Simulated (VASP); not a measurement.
VASP runs on Ni$_{3}$Si (L1_2) share one base input (PBE GGA, plane waves, VASP's PBE PAW potentials (set 64)) and change the settings named in each case.

INCAR:
```
# general
SYSTEM  = Ni3Si
PREC    = Accurate
ENCUT   = 400
LREAL   = .FALSE.
LASPH   = .TRUE.

# electronic loop
EDIFF   = 1E-6
NELM    = 100
ALGO    = Normal
LMAXMIX = 4

# smearing
ISMEAR  = 1
SIGMA   = 0.1

# functional
GGA     = PE

# ions
ISIF    = 2

# output
LWAVE   = .FALSE.
LCHARG  = .FALSE.
```

POSCAR:
```
Ni3Si
1
    3.5332220000     0.0000000000     0.0000000000
    0.0000000000     3.4466040000     0.0000000000
    0.0000000000     0.0000000000     3.5558220000
Si Ni
1 3
Direct
  0.0000000000   0.0000000000   0.0000000000
  0.0000000000   0.5000000000   0.5000000000
  0.5000000000   0.0000000000   0.5000000000
  0.5058990000   0.5000000000   0.0000000000
```

**KPOINTS**
```
kpoints
0
G
  8 8 8
0 0 0
```

POTCAR, in this order: Si Ni (PBE.64 set). Program: vasp_std.

```tsv
change	E(σ→0) (eV/atom)	pressure (GPa)	largest force (eV/Å)	−TS (eV)
base run	-5.9173	-1.20	0.168	0.0009
LDAU = .TRUE., LDAUJ = 0 0, LDAUL = -1 2, LDAUTYPE = 2, LDAUU = 0 1.0	-5.4306	-3.58	0.160	0.0011
LDAU = .TRUE., LDAUJ = 0 0, LDAUL = -1 2, LDAUTYPE = 2, LDAUU = 0 2.0	-4.9565	-5.98	0.151	0.0012
LDAU = .TRUE., LDAUJ = 0 0, LDAUL = -1 2, LDAUTYPE = 2, LDAUU = 0 3.0	-4.4958	…	…	0.0015
LDAU = .TRUE., LDAUJ = 0 0, LDAUL = -1 2, LDAUTYPE = 2, LDAUU = 0 4.0	-4.0498	-10.85	0.128	0.0011
LDAU = .TRUE., LDAUJ = 0 0, LDAUL = -1 2, LDAUTYPE = 2, LDAUU = 0 5.0	-3.6206	-13.50	0.117	0.0010
LDAU = .TRUE., LDAUJ = 0 0, LDAUL = -1 2, LDAUTYPE = 2, LDAUU = 0 6.0	-3.2087	-16.35	0.105	-0.0007
LDAU = .TRUE., LDAUJ = 0 0, LDAUL = -1 2, LDAUTYPE = 2, LDAUU = 0 8.0	-2.4429	-22.40	0.078	0.0001
LDAU = .TRUE., LDAUJ = 0 0, LDAUL = -1 2, LDAUTYPE = 2, LDAUU = 0 5.0, LMAXMIX = 2	-3.6206	-13.55	0.117	0.0010
```

**Question.** Fill in the missing entries.

**Answer.** 
- LDAU = .TRUE., LDAUJ = 0 0, LDAUL = -1 2, LDAUTYPE = 2, LDAUU = 0 3.0, pressure (GPa): -8.44
- LDAU = .TRUE., LDAUJ = 0 0, LDAUL = -1 2, LDAUTYPE = 2, LDAUU = 0 3.0, largest force (eV/Å): 0.143

Energies of different potentials or functionals have different zeros.

Left out are runs that ran out of time, are held back, or changed the cell or the kind of run, fixed moments of cells without a moment, rows past the twelfth, gaps on odd meshes, pressures of charged cells and columns that move by less than the noise.

The compound is Ni3Si in the L1_2 structure. The cell was not relaxed at this level, it is distorted from the ideal structure. The run is not spin-polarised, so no magnetic state was tried.
